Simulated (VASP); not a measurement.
Consider the following.

```xyz
64
Lattice="11.5674 0.0000 0.0000 0.0000 11.5674 0.0000 0.0000 0.0000 11.5674" Properties=species:S:1:pos:R:3 pbc="T T T"
Ge     5.7837     0.0000     0.0000
Ge     7.2296     1.4459     1.4459
Ge     8.6755     2.8918     0.0000
Ge    10.1215     4.3378     1.4459
Ge     8.6755     0.0000     2.8918
Ge    10.1215     1.4459     4.3378
Ge     0.0000     0.0000     0.0000
Ge     1.4459     1.4459     1.4459
Ge     2.8918     2.8918     0.0000
Ge     4.3378     4.3378     1.4459
Ge     5.7837     5.7837     0.0000
Ge     7.2296     7.2296     1.4459
Ge     8.6755     8.6755     0.0000
Ge    10.1215    10.1215     1.4459
Ge     2.8918     0.0000     2.8918
Ge     4.3378     1.4459     4.3378
Ge     5.7837     2.8918     2.8918
Ge     7.2344     4.3855     4.3784
Ge     8.6755     5.7837     2.8918
Ge    10.1215     7.2296     4.3378
Ge     5.7837     0.0000     5.7837
Ge     7.2296     1.4459     7.2296
Ge     8.6755     2.8918     5.7837
Ge    10.1215     4.3378     7.2296
Ge     8.6755     0.0000     8.6755
Ge    10.1215     1.4459    10.1215
Ge     0.0000     5.7837     0.0000
Ge     1.4459     7.2296     1.4459
Ge     2.8918     8.6755     0.0000
Ge     4.3378    10.1215     1.4459
Ge     0.0000     2.8918     2.8918
Ge     1.4459     4.3378     4.3378
Ge     2.8918     5.7837     2.8918
Ge     4.3486     7.2491     4.3419
Ge     5.7837     8.6755     2.8918
Ge     7.2296    10.1215     4.3378
Ge     0.0000     0.0000     5.7837
Ge     1.4459     1.4459     7.2296
Ge     2.8918     2.8918     5.7837
Ge     4.3502     4.3857     7.2465
Ge     7.2053     7.1878     7.2474
Ge     8.6755     8.6755     5.7837
Ge    10.1215    10.1215     7.2296
Ge     2.8918     0.0000     8.6755
Ge     4.3378     1.4459    10.1215
Ge     5.7837     2.8918     8.6755
Ge     7.2296     4.3378    10.1215
Ge     8.6755     5.7837     8.6755
Ge    10.1215     7.2296    10.1215
Ge     0.0000     8.6755     2.8918
Ge     1.4459    10.1215     4.3378
Ge     0.0000     5.7837     5.7837
Ge     1.4459     7.2296     7.2296
Ge     2.8918     8.6755     5.7837
Ge     4.3378    10.1215     7.2296
Ge     0.0000     2.8918     8.6755
Ge     1.4459     4.3378    10.1215
Ge     2.8918     5.7837     8.6755
Ge     4.3378     7.2296    10.1215
Ge     5.7837     8.6755     8.6755
Ge     7.2296    10.1215    10.1215
Ge     0.0000     8.6755     8.6755
Ge     1.4459    10.1215    10.1215
In     5.7783     5.7555     5.8231
```
Cell charge -2.

These are PBE GGA, VASP's PBE PAW potentials (set 64) (plane waves; VASP) values and carry that method's errors. Run with PREC = Normal, LREAL = Auto, ISYM = 0, NELECT = 257.0, EDIFF = 1E-5, 400 eV cut-off, 1×1×1 Γ-centred mesh, Gaussian smearing of 0.050 eV, potentials Ge In. Starting moments (MAGMOM): 64*0.0156. The cell's moment is fixed (NUPDOWN = 1).

The cell is charged, with a uniform compensating background. The supercell is sampled at Γ alone, which is coarse: total energies, pressure and levels can be off, energies of defects by several tenths of an eV.

Task: The ions are relaxed. What does this cell relax into?

Result: 
```xyz
64
Lattice="11.5674 0.0000 0.0000 0.0000 11.5674 0.0000 0.0000 0.0000 11.5674" Properties=species:S:1:pos:R:3 pbc="T T T"
Ge     5.7852     0.0009     0.0017
Ge     7.2361     1.4350     1.4380
Ge     8.6740     2.8918    11.5649
Ge    10.1331     4.3301     1.4352
Ge     8.6735    11.5611     2.8953
Ge    10.1337     1.4341     4.3300
Ge     0.0005    11.5671    11.5666
Ge     1.4419     1.4432     1.4428
Ge     2.8973     2.8946     0.0063
Ge     4.3493     4.3475     1.4422
Ge     5.7837     5.7824     0.0005
Ge     7.2200     7.2209     1.4376
Ge     8.6734     8.6729     0.0034
Ge    10.1248    10.1258     1.4429
Ge     2.8968     0.0072     2.8963
Ge     4.3492     1.4439     4.3485
Ge     5.7853     2.8760     2.8754
Ge     7.3152     4.2645     4.2616
Ge     8.6987     5.7912     2.8698
Ge    10.1277     7.2225     4.3492
Ge     5.7839     0.0002     5.7825
Ge     7.2191     1.4403     7.2193
Ge     8.6987     2.8707     5.7885
Ge    10.1311     4.3465     7.2209
Ge     8.6720     0.0045     8.6707
Ge    10.1243     1.4423    10.1255
Ge     0.0000     5.7831     0.0032
Ge     1.4336     7.2377     1.4363
Ge     2.8938     8.6741    11.5652
Ge     4.3292    10.1368     1.4348
Ge     0.0069     2.8949     2.8950
Ge     1.4404     4.3488     4.3476
Ge     2.8738     5.7794     2.8716
Ge     4.2555     7.3187     4.2553
Ge     5.7922     8.6985     2.8684
Ge     7.2210    10.1281     4.3499
Ge    11.5668    11.5664     5.7833
Ge     1.4337     1.4332     7.2373
Ge     2.8728     2.8732     5.7813
Ge     4.2430     4.2554     7.3300
Ge     7.3122     7.3095     7.3248
Ge     8.6929     8.6911     5.7831
Ge    10.1312    10.1341     7.2369
Ge     2.8955    11.5615     8.6718
Ge     4.3291     1.4329    10.1350
Ge     5.7896     2.8700     8.6983
Ge     7.2205     4.3457    10.1323
Ge     8.7012     5.7737     8.7013
Ge    10.1357     7.2390    10.1359
Ge    11.5639     8.6728     2.8955
Ge     1.4325    10.1373     4.3302
Ge     0.0009     5.7833     5.7822
Ge     1.4364     7.2228     7.2189
Ge     2.8698     8.6993     5.7882
Ge     4.3476    10.1298     7.2205
Ge    11.5648     2.8926     8.6732
Ge     1.4295     4.3293    10.1394
Ge     2.8633     5.7941     8.7043
Ge     4.3458     7.2230    10.1333
Ge     5.7785     8.6978     8.6999
Ge     7.2370    10.1372    10.1358
Ge     0.0041     8.6735     8.6707
Ge     1.4415    10.1257    10.1252
In     5.7726     5.7804     5.7964
```
Cell charge -2. The cell ends with 1.00 μB, on the first 30 sites 0.01 0.01 0.01 0.01 0.01 0.01 0.00 0.01 0.01 0.01 0.00 0.01 0.01 0.01 0.01 0.01 0.01 0.01 0.01 0.01 0.00 0.01 0.01 0.01 0.01 0.01 0.01 0.01 0.01 0.01 μB.

Task: How much energy does the relaxation gain?

Result: The energy (σ→0) changes by -8.9 meV/atom, in 8 ionic steps.

The cell is a supercell with a defect, built from Ge (diamond): In_Ge, charge -2. Indium has one valence electron fewer than germanium, so charge -1 already fills the bonds. The second added electron goes into the host's conduction band: its moment is spread thinly over the cell, not bound at the indium, so this is no true -2 state of the defect.
